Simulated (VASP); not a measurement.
Here is the system:

```
Zr
1.0
    1.45022    -2.51185     0.00000
    1.45022     2.51185     0.00000
    0.00000     0.00000     4.76464
Zr
2
Direct
  0.33333   0.66667   0.25000
  0.66667   0.33333   0.75000
```

All values below come from r2SCAN meta-GGA, VASP's PBE PAW potentials (set 64) (plane waves; VASP). Run with 500 eV cut-off, 14×14×8 Γ-centred mesh, first-order Methfessel-Paxton smearing of 0.10 eV, potentials Zr_sv.

**Question.** The ions, cell shape and volume at an external pressure of 45.0 GPa are relaxed. Which structure does the run end with?

**Answer.** 
```
Zr
1.0
    1.43583    -2.48693     0.00000
    1.43583     2.48693     0.00000
    0.00000     0.00000     4.83667
Zr
2
Direct
  0.33333   0.66667   0.25000
  0.66667   0.33333   0.75000
```
Space group P6_3/mmc (194), at a tolerance of 0.03 Å.

**Question.** How do energy and volume change from the first to the last step?

**Answer.** The energy (σ→0) changes by +21.4 meV/atom and the volume by -0.5 %, in 5 ionic steps.

```tsv
step	E(σ→0) (eV)	max force (eV/Å)	pressure (GPa)	volume (Å³)
1	-44.0931	0.000	44.99	34.71
2	-44.0954	0.000	44.38	34.71
3	-44.0947	0.000	44.11	34.70
4	-43.9411	0.000	47.36	34.16
5	-44.0504	0.000	44.98	34.54
```

The system is Zr in the hcp structure, which is hypothetical at this pressure: under compression, real zirconium turns from hcp to the omega phase and then to bcc. This run relaxes it under an external pressure of 45 GPa. Symmetry was kept, so distortions that lower it aren't found.
